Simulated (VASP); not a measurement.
Method: PBE GGA, VASP's PBE PAW potentials (set 64) (plane waves; VASP).

VASP input:

**POSCAR**
```
Al32As31O
1
   11.4648462108     0.0000000000     0.0000000000
    0.0000000000    11.4648462108    -0.0000000000
   -0.0000000000    -0.0000000000    11.4648462108
Al As O
32 31 1
Direct
  0.5000000000   0.0000000000   0.0000000000
  0.7500000000   0.2500000000   0.0000000000
  0.7500000000   0.0000000000   0.2500000000
  0.0000000000   0.0000000000   0.0000000000
  0.2500000000   0.2500000000   0.0000000000
  0.5000000000   0.5000000000   0.0000000000
  0.7500000000   0.7500000000   0.0000000000
  0.2500000000   0.0000000000   0.2500000000
  0.5017880000   0.2543440000   0.2512080000
  0.7456240000   0.4962210000   0.2506030000
  0.5000000000   0.0000000000   0.5000000000
  0.7462440000   0.2480760000   0.4963400000
  0.7500000000   0.0000000000   0.7500000000
  0.0000000000   0.5000000000   0.0000000000
  0.2500000000   0.7500000000   0.0000000000
  0.0000000000   0.2500000000   0.2500000000
  0.2500000000   0.5000000000   0.2500000000
  0.5000000000   0.7500000000   0.2500000000
  0.0000000000   0.0000000000   0.5000000000
  0.2500000000   0.2500000000   0.5000000000
  0.4981530000   0.5003520000   0.4965920000
  0.7500000000   0.7500000000   0.5000000000
  0.2500000000   0.0000000000   0.7500000000
  0.5000000000   0.2500000000   0.7500000000
  0.7500000000   0.5000000000   0.7500000000
  0.0000000000   0.7500000000   0.2500000000
  0.0000000000   0.5000000000   0.5000000000
  0.2500000000   0.7500000000   0.5000000000
  0.0000000000   0.2500000000   0.7500000000
  0.2500000000   0.5000000000   0.7500000000
  0.5000000000   0.7500000000   0.7500000000
  0.0000000000   0.7500000000   0.7500000000
  0.6250000000   0.1250000000   0.1250000000
  0.8750000000   0.3750000000   0.1250000000
  0.8750000000   0.1250000000   0.3750000000
  0.1250000000   0.1250000000   0.1250000000
  0.3750000000   0.3750000000   0.1250000000
  0.6250000000   0.6250000000   0.1250000000
  0.8750000000   0.8750000000   0.1250000000
  0.3750000000   0.1250000000   0.3750000000
  0.8750000000   0.6250000000   0.3750000000
  0.6250000000   0.1250000000   0.6250000000
  0.8750000000   0.3750000000   0.6250000000
  0.8750000000   0.1250000000   0.8750000000
  0.1250000000   0.6250000000   0.1250000000
  0.3750000000   0.8750000000   0.1250000000
  0.1250000000   0.3750000000   0.3750000000
  0.3750000000   0.6250000000   0.3750000000
  0.6250000000   0.8750000000   0.3750000000
  0.1250000000   0.1250000000   0.6250000000
  0.3750000000   0.3750000000   0.6250000000
  0.6250000000   0.6250000000   0.6250000000
  0.8750000000   0.8750000000   0.6250000000
  0.3750000000   0.1250000000   0.8750000000
  0.6250000000   0.3750000000   0.8750000000
  0.8750000000   0.6250000000   0.8750000000
  0.1250000000   0.8750000000   0.3750000000
  0.1250000000   0.6250000000   0.6250000000
  0.3750000000   0.8750000000   0.6250000000
  0.1250000000   0.3750000000   0.8750000000
  0.3750000000   0.6250000000   0.8750000000
  0.6250000000   0.8750000000   0.8750000000
  0.1250000000   0.8750000000   0.8750000000
  0.6207450000   0.3718160000   0.3762840000
```

INCAR:
```
! general
SYSTEM  = Al32As31O
PREC    = Normal
ENCUT   = 400
LREAL   = Auto
LASPH   = T
ISYM    = 0
NELECT  = 259.0

! electronic loop
EDIFF   = 1E-5
NELM    = 100
NELMIN  = 4
ALGO    = Fast
LMAXMIX = 4

! smearing
ISMEAR  = 0
SIGMA   = 0.05

! functional
GGA     = PE

! spin
ISPIN   = 2
MAGMOM  = 64*0.0156
NUPDOWN = 1

! ions
IBRION  = 2
NSW     = 60
ISIF    = 2
EDIFFG  = -0.03

! output
LWAVE   = F
LCHARG  = F
LORBIT  = 10
```

### KPOINTS
```
Automatic mesh
0
Gamma
1 1 1
0 0 0
```

POTCAR, in this order: Al As O (PBE.64 set). Program: vasp_gam.

What VASP printed:

OSZICAR:
```
...
RMM:   2    -0.289011410875E+03   -0.20800E+00   -0.37336E+00   658   0.273E+00    0.181E+00
RMM:   3    -0.288986487984E+03    0.24923E-01   -0.34222E-01   663   0.987E-01    0.137E+00
RMM:   4    -0.288976118497E+03    0.10369E-01   -0.42336E-01   681   0.879E-01    0.909E-01
RMM:   5    -0.288955127378E+03    0.20991E-01   -0.56667E-02   656   0.339E-01    0.360E-01
RMM:   6    -0.288957223537E+03   -0.20962E-02   -0.56630E-02   698   0.260E-01    0.328E-01
RMM:   7    -0.288955075682E+03    0.21479E-02   -0.15295E-02   680   0.151E-01    0.830E-02
RMM:   8    -0.288955363344E+03   -0.28766E-03   -0.14654E-03   679   0.638E-02    0.104E-01
RMM:   9    -0.288955102485E+03    0.26086E-03   -0.67448E-04   620   0.354E-02    0.274E-02
RMM:  10    -0.288955127927E+03   -0.25442E-04   -0.45221E-04   533   0.249E-02    0.295E-02
RMM:  11    -0.288955109755E+03    0.18172E-04   -0.48186E-05   451   0.104E-02    0.138E-02
RMM:  12    -0.288955107694E+03    0.20606E-05   -0.21127E-05   409   0.660E-03
   3 F= -.28895511E+03 E0= -.28894117E+03  d E =-.124058E+01  mag=     1.0000
       N       E                     dE             d eps       ncg     rms          rms(c)
DAV:   1    -0.289106662299E+03   -0.15155E+00   -0.76877E+00   716   0.536E+00    0.908E-01
RMM:   2    -0.289153906502E+03   -0.47244E-01   -0.61214E-01   650   0.138E+00    0.529E-01
RMM:   3    -0.289156917386E+03   -0.30109E-02   -0.81619E-02   659   0.545E-01    0.338E-01
RMM:   4    -0.289156102559E+03    0.81483E-03   -0.17404E-02   654   0.261E-01    0.148E-01
RMM:   5    -0.289156156074E+03   -0.53515E-04   -0.43871E-03   660   0.130E-01    0.872E-02
RMM:   6    -0.289156170558E+03   -0.14484E-04   -0.90589E-04   666   0.656E-02    0.365E-02
RMM:   7    -0.289156198102E+03   -0.27544E-04   -0.35144E-04   675   0.381E-02    0.288E-02
RMM:   8    -0.289156194996E+03    0.31053E-05   -0.73740E-05   568   0.172E-02
   4 F= -.28915619E+03 E0= -.28914237E+03  d E =-.201087E+00  mag=     1.0000
       N       E                     dE             d eps       ncg     rms          rms(c)
DAV:   1    -0.289168738983E+03   -0.12541E-01   -0.35045E+00   704   0.360E+00    0.592E-01
RMM:   2    -0.289189538791E+03   -0.20800E-01   -0.26542E-01   650   0.914E-01    0.331E-01
RMM:   3    -0.289191232058E+03   -0.16933E-02   -0.37076E-02   660   0.368E-01    0.206E-01
RMM:   4    -0.289191027889E+03    0.20417E-03   -0.73957E-03   655   0.172E-01    0.946E-02
RMM:   5    -0.289191085144E+03   -0.57255E-04   -0.18738E-03   669   0.864E-02    0.569E-02
RMM:   6    -0.289191090770E+03   -0.56257E-05   -0.37179E-04   664   0.429E-02    0.242E-02
RMM:   7    -0.289191101771E+03   -0.11001E-04   -0.14372E-04   604   0.248E-02    0.184E-02
RMM:   8    -0.289191100320E+03    0.14510E-05   -0.29664E-05   447   0.114E-02
   5 F= -.28919110E+03 E0= -.28917739E+03  d E =-.235993E+00  mag=     1.0000
       N       E                     dE             d eps       ncg     rms          rms(c)
DAV:   1    -0.289231937712E+03   -0.40836E-01   -0.49203E+00   668   0.436E+00    0.677E-01
RMM:   2    -0.289255379824E+03   -0.23442E-01   -0.28983E-01   650   0.985E-01    0.241E-01
RMM:   3    -0.289258393597E+03   -0.30138E-02   -0.42571E-02   665   0.404E-01    0.170E-01
RMM:   4    -0.289258398832E+03   -0.52347E-05   -0.57077E-03   660   0.163E-01    0.816E-02
RMM:   5    -0.289258479241E+03   -0.80409E-04   -0.15789E-03   657   0.853E-02    0.316E-02
RMM:   6    -0.289258511269E+03   -0.32028E-04   -0.36155E-04   708   0.408E-02    0.262E-02
RMM:   7    -0.289258519190E+03   -0.79207E-05   -0.12496E-04   638   0.221E-02    0.111E-02
RMM:   8    -0.289258518883E+03    0.30667E-06   -0.24150E-05   414   0.117E-02
   6 F= -.28925852E+03 E0= -.28924535E+03  d E =-.674186E-01  mag=     1.0000
       N       E                     dE             d eps       ncg     rms          rms(c)
DAV:   1    -0.289259703806E+03   -0.11846E-02   -0.31840E-01   736   0.112E+00    0.170E-01
RMM:   2    -0.289261251585E+03   -0.15478E-02   -0.19105E-02   650   0.252E-01    0.633E-02
RMM:   3    -0.289261442499E+03   -0.19091E-03   -0.27680E-03   663   0.103E-01    0.437E-02
RMM:   4    -0.289261445715E+03   -0.32160E-05   -0.38719E-04   662   0.421E-02    0.222E-02
RMM:   5    -0.289261450396E+03   -0.46809E-05   -0.10428E-04   650   0.220E-02    0.831E-03
RMM:   6    -0.289261452521E+03   -0.21249E-05   -0.22633E-05   421   0.107E-02
   7 F= -.28926145E+03 E0= -.28924846E+03  d E =-.703522E-01  mag=     1.0000
       N       E                     dE             d eps       ncg     rms          rms(c)
DAV:   1    -0.289268053455E+03   -0.66031E-02   -0.74863E-01   672   0.176E+00    0.262E-01
RMM:   2    -0.289271742464E+03   -0.36890E-02   -0.44688E-02   649   0.394E-01    0.971E-02
RMM:   3    -0.289272219217E+03   -0.47675E-03   -0.67366E-03   673   0.165E-01    0.717E-02
RMM:   4    -0.289272198387E+03    0.20830E-04   -0.93721E-04   654   0.679E-02    0.337E-02
RMM:   5    -0.289272223541E+03   -0.25154E-04   -0.32341E-04   653   0.379E-02    0.166E-02
RMM:   6    -0.289272229326E+03   -0.57845E-05   -0.70172E-05   594   0.186E-02
   8 F= -.28927223E+03 E0= -.28926033E+03  d E =-.107768E-01  mag=     1.0000
       N       E                     dE             d eps       ncg     rms          rms(c)
DAV:   1    -0.289272256039E+03   -0.32498E-04   -0.35681E-03   768   0.123E-01    0.187E-02
RMM:   2    -0.289272280642E+03   -0.24603E-04   -0.27487E-04   650   0.318E-02    0.962E-03
RMM:   3    -0.289272282013E+03   -0.13712E-05   -0.36383E-05   464   0.132E-02    0.774E-03
RMM:   4    -0.289272281396E+03    0.61694E-06   -0.82519E-06   386   0.608E-03
   9 F= -.28927228E+03 E0= -.28926047E+03  d E =-.108289E-01  mag=     1.0000
       N       E                     dE             d eps       ncg     rms          rms(c)
DAV:   1    -0.289273577819E+03   -0.12958E-02   -0.26035E-01   664   0.979E-01    0.135E-01
RMM:   2    -0.289274715581E+03   -0.11378E-02   -0.12363E-02   656   0.201E-01    0.513E-02
RMM:   3    -0.289274834558E+03   -0.11898E-03   -0.16793E-03   660   0.831E-02    0.378E-02
RMM:   4    -0.289274833582E+03    0.97665E-06   -0.32845E-04   654   0.359E-02    0.187E-02
RMM:   5    -0.289274841265E+03   -0.76837E-05   -0.97084E-05   645   0.188E-02
  10 F= -.28927484E+03 E0= -.28926472E+03  d E =-.255987E-02  mag=     1.0000
       N       E                     dE             d eps       ncg     rms          rms(c)
DAV:   1    -0.289274842760E+03   -0.91781E-05   -0.74817E-02   712   0.525E-01    0.721E-02
RMM:   2    -0.289275172139E+03   -0.32938E-03   -0.36091E-03   655   0.109E-01    0.272E-02
RMM:   3    -0.289275210622E+03   -0.38482E-04   -0.49970E-04   665   0.454E-02    0.207E-02
RMM:   4    -0.289275212233E+03   -0.16118E-05   -0.88258E-05   629   0.193E-02
  11 F= -.28927521E+03 E0= -.28926603E+03  d E =-.293084E-02  mag=     1.0000
       N       E                     dE             d eps       ncg     rms          rms(c)
DAV:   1    -0.289275152961E+03    0.57661E-04   -0.36641E-01   668   0.107E+00    0.140E-01
RMM:   2    -0.289276524419E+03   -0.13715E-02   -0.14015E-02   655   0.202E-01    0.498E-02
RMM:   3    -0.289276653052E+03   -0.12863E-03   -0.17227E-03   672   0.829E-02    0.364E-02
RMM:   4    -0.289276652435E+03    0.61741E-06   -0.25473E-04   656   0.334E-02    0.206E-02
RMM:   5    -0.289276658960E+03   -0.65252E-05   -0.78553E-05   620   0.180E-02
  12 F= -.28927666E+03 E0= -.28926997E+03  d E =-.144673E-02  mag=     1.0000
       N       E                     dE             d eps       ncg     rms          rms(c)
DAV:   1    -0.289276632899E+03    0.19536E-04   -0.14883E-02   720   0.217E-01    0.288E-02
RMM:   2    -0.289276689398E+03   -0.56499E-04   -0.59135E-04   655   0.418E-02    0.106E-02
RMM:   3    -0.289276696424E+03   -0.70261E-05   -0.76526E-05   556   0.176E-02    0.810E-03
RMM:   4    -0.289276697105E+03   -0.68087E-06   -0.10461E-05   392   0.716E-03
  13 F= -.28927670E+03 E0= -.28927048E+03  d E =-.148487E-02  mag=     1.0000
```

### OUTCAR
```
------------------------ aborting loop because EDIFF is reached ----------------------------------------
  FORCE on cell =-STRESS in cart. coord.  units (eV):
  Direction    XX          YY          ZZ          XY          YZ          ZX
  --------------------------------------------------------------------------------------
  Total        8.4915979      6.8238990      7.2873210      0.0354208     -0.0326417     -0.0572669
  in kB        9.0280780      7.2550176      7.7477176      0.0376586     -0.0347039     -0.0608849
  external PRESSURE =       8.0102711 kB  Pullay stress =       0.0000000 kB
  volume of cell :     1506.97
      direct lattice vectors                 reciprocal lattice vectors
    11.464846211  0.000000000  0.000000000     0.087223150  0.000000000  0.000000000
     0.000000000 11.464846211  0.000000000     0.000000000  0.087223150  0.000000000
     0.000000000  0.000000000 11.464846211     0.000000000  0.000000000  0.087223150
  FREE ENERGIE OF THE ION-ELECTRON SYSTEM (eV)
  ---------------------------------------------------
  free  energy   TOTEN  =      -289.2766971053 eV

  energy  without entropy=     -289.2642727100  energy(sigma->0) =     -289.27048491

 total charge

# of ion       s       p       d       tot
------------------------------------------
    1        0.403   0.352   0.000   0.755
    2        0.395   0.364   0.000   0.759
    3        0.395   0.364   0.000   0.759
    4        0.397   0.360   0.000   0.757
    5        0.403   0.352   0.000   0.755
    6        0.395   0.364   0.000   0.759
    7        0.403   0.352   0.000   0.755
    8        0.403   0.352   0.000   0.755
    9        0.399   0.314   0.000   0.712
   10        0.402   0.310   0.000   0.712
   11        0.395   0.364   0.000   0.759
   12        0.400   0.312   0.000   0.712
   13        0.403   0.352   0.000   0.755
   14        0.403   0.352   0.000   0.755
   15        0.397   0.360   0.000   0.757
   16        0.395   0.364   0.000   0.758
   17        0.395   0.364   0.000   0.759
   18        0.395   0.364   0.000   0.759
   19        0.403   0.352   0.000   0.755
   20        0.395   0.364   0.000   0.759
   21        0.400   0.312   0.000   0.712
   22        0.395   0.363   0.000   0.759
   23        0.397   0.360   0.000   0.756
   24        0.395   0.364   0.000   0.759
   25        0.395   0.363   0.000   0.758
   26        0.403   0.352   0.000   0.755
   27        0.395   0.363   0.000   0.758
   28        0.403   0.352   0.000   0.755
   29        0.403   0.352   0.000   0.755
   30        0.403   0.352   0.000   0.755
   31        0.403   0.351   0.000   0.755
   32        0.397   0.360   0.000   0.757
   33        1.193   1.656   0.024   2.873
   34        1.197   1.647   0.023   2.866
   35        1.195   1.650   0.023   2.868
   36        1.189   1.676   0.023   2.889
   37        1.196   1.647   0.023   2.866
   38        1.193   1.656   0.025   2.873
   39        1.192   1.669   0.022   2.883
   40        1.195   1.651   0.023   2.870
   41        1.195   1.649   0.024   2.868
   42        1.193   1.656   0.024   2.874
   43        1.197   1.646   0.023   2.866
   44        1.191   1.672   0.022   2.885
   45        1.189   1.677   0.023   2.889
   46        1.192   1.669   0.022   2.883
   47        1.185   1.679   0.023   2.887
   48        1.195   1.650   0.023   2.868
   49        1.185   1.679   0.023   2.888
   50        1.189   1.676   0.023   2.889
   51        1.196   1.648   0.023   2.867
   52        1.193   1.655   0.024   2.873
   53        1.192   1.668   0.022   2.883
   54        1.191   1.671   0.022   2.885
   55        1.185   1.679   0.023   2.887
   56        1.191   1.671   0.022   2.884
   57        1.211   1.641   0.022   2.875
   58        1.189   1.676   0.023   2.888
   59        1.192   1.669   0.022   2.883
   60        1.211   1.642   0.023   2.875
   61        1.191   1.672   0.022   2.885
   62        1.211   1.641   0.022   2.874
   63        1.187   1.680   0.023   2.891
   64        1.641   3.372   0.000   5.014
--------------------------------------------------
tot         51.412  66.161   0.714 118.287

 magnetization (x)

# of ion       s       p       d       tot
------------------------------------------
    1       -0.000   0.002   0.000   0.002
    2        0.000   0.002   0.000   0.002
    3        0.000   0.002   0.000   0.002
    4        0.000   0.002   0.000   0.002
    5       -0.000   0.003   0.000   0.003
    6        0.000   0.002   0.000   0.002
    7       -0.000   0.002   0.000   0.002
    8       -0.000   0.002   0.000   0.002
    9       -0.000   0.005   0.000   0.005
   10       -0.000   0.005   0.000   0.004
   11        0.000   0.002   0.000   0.002
   12       -0.000   0.005   0.000   0.005
   13       -0.000   0.002   0.000   0.002
   14       -0.000   0.003   0.000   0.003
   15        0.000   0.002   0.000   0.002
   16        0.000   0.003   0.000   0.003
   17        0.000   0.003   0.000   0.003
...
```
(Selected blocks of OUTCAR.)

CONTCAR:
```
Al32As31O
   1.00000000000000
    11.4648462107999993    0.0000000000000000    0.0000000000000000
     0.0000000000000000   11.4648462107999993    0.0000000000000000
     0.0000000000000000    0.0000000000000000   11.4648462107999993
  Al              As              O
    32    31     1
Direct
     0.5020086145920672    0.0028553117828619    0.0025442732937012
     0.7491156814452048    0.2499254869077514    0.0013147946118236
     0.7490603637413963    0.0016058542677517    0.2501796765534232
     0.0005273999482481    0.0005350900238377    0.0000552564743455
     0.2517229044599000    0.2514540311682176    0.0024557755030079
     0.5007009615608837    0.5000728164967584    0.0012821018940796
     0.7479569287859162    0.7474770478291496    0.0021360889244452
     0.2517408356765206    0.0027904185234626    0.2515696498467711
     0.5203570257794029    0.2688890220370416    0.2697860763190466
     0.7291172777665671    0.4809644443618590    0.2688758005753088
     0.5005961884085502    0.0015370737055219    0.4996897402261510
     0.7284263246189242    0.2685705064117821    0.4801906373801162
     0.7479225940722749    0.0026407035159151    0.7476098442303312
     0.9983289794246477    0.4986398720459240    0.0022223345854060
     0.2494508051064210    0.7495778433475891    0.0000990482691310
     0.9991088985196105    0.2499782552511706    0.2502555362692848
     0.2506495702331515    0.5000678153942020    0.2502222840866580
     0.5007550279500922    0.7483067871315064    0.2502442895993272
     0.9980678843140997    0.0027340002215478    0.4983506232846666
     0.2506315667088083    0.2499404145253183    0.4996944645587750
     0.5199828901903606    0.4805478175506008    0.4804235946302832
     0.7489722275874038    0.7480695309113616    0.4996064396991922
     0.2494157019154588    0.0005001100917755    0.7499200868240694
     0.5006487374571068    0.2499877065326382    0.7486467774579368
     0.7489624237661893    0.4999320919845870    0.7483521768840194
     0.9981467951781640    0.7471934148219707    0.2515944940570902
     0.9988406251997197    0.4998338627690181    0.4995829359353437
     0.2515261680526586    0.7473615338493204    0.4983411639770414
     0.9979232150844958    0.2514128336570672    0.7473773935706112
     0.2515038580478222    0.4987095937759341    0.7477317480244863
     0.5019941869894734    0.7471727848297754    0.7475141273860447
     0.0004675249051110    0.7495578144416989    0.7498186640744801
     0.6236692985805655    0.1314505957511114    0.1314487098105110
     0.8686635517476285    0.3761500757639084    0.1311480429257874
     0.8684802225318921    0.1312967962686202    0.3761603470193104
     0.1252889570277140    0.1255968452578045    0.1254849516481800
     0.3813179611352045    0.3738491421766240    0.1314145559817838
     0.6260087784070412    0.6188766374213664    0.1309786952732735
     0.8744175586911496    0.8746474140481282    0.1255261378041745
     0.3811805256203621    0.1312945505471509    0.3738597218364007
     0.8683908107719266    0.6184577112477223    0.3735027474754741
     0.6258978378002664    0.1310243825387619    0.6188240126764520
     0.8681134875182689    0.3734689359800232    0.6181981515262523
     0.8744020132693944    0.1255823922235707    0.8745589568608739
     0.1245568051735174    0.6245450377177639    0.1254100304504443
     0.3755041793611152    0.8753915534489067    0.1256159391093016
     0.1248763511718786    0.3749941112344624    0.3749492572999284
     0.3811123023049716    0.6186284785762419    0.3761362251714773
     0.6249296142049057    0.8749561480858511    0.3749842379128565
     0.1244350779853491    0.1254834183359975    0.6244500287040943
     0.3809244247887981    0.3761567096693225    0.6188058058702027
     0.6234148071350342    0.6184487027634128    0.6184433160567494
     0.8742950056442322    0.8752902455212058    0.6242784893595125
     0.3754096556318515    0.1256337447907746    0.8754443902979180
     0.6249251221705785    0.3749850159894444    0.8749228876425142
     0.8743847275798089    0.6243498020371027    0.8751868745830491
     0.1248895235185835    0.8750637062221882    0.3749085289168054
     0.1251384584087650    0.6243876556060838    0.6243544055320867
     0.3753645166202618    0.8745474224896046    0.6243944907124788
     0.1248684716672836    0.3748794829553010    0.8749352215277086
     0.3753663465465442    0.6244443960005343    0.8745910529031492
     0.6248239038815935    0.8750718582361472    0.8749449001644521
     0.1249126762863866    0.8750018337568383    0.8749486458801945
     0.6229608393304709    0.3730123071731081    0.3755293420602020
```

At this cut-off the stress carries a Pulay error, which pulls relaxed volumes low. The cell is charged, with a uniform compensating background. The supercell is sampled at Γ alone, which is coarse: total energies, pressure and levels can be off, energies of defects by several tenths of an eV.

The cell is a supercell with a defect, built from AlAs (zinc blende): O_As, charge -2. The unpaired electron isn't bound at the oxygen: the site moments are at most 0.005 μB and spread over the whole cell, as for an electron in the host's conduction band. The run therefore doesn't show a localised -2 state of the defect.
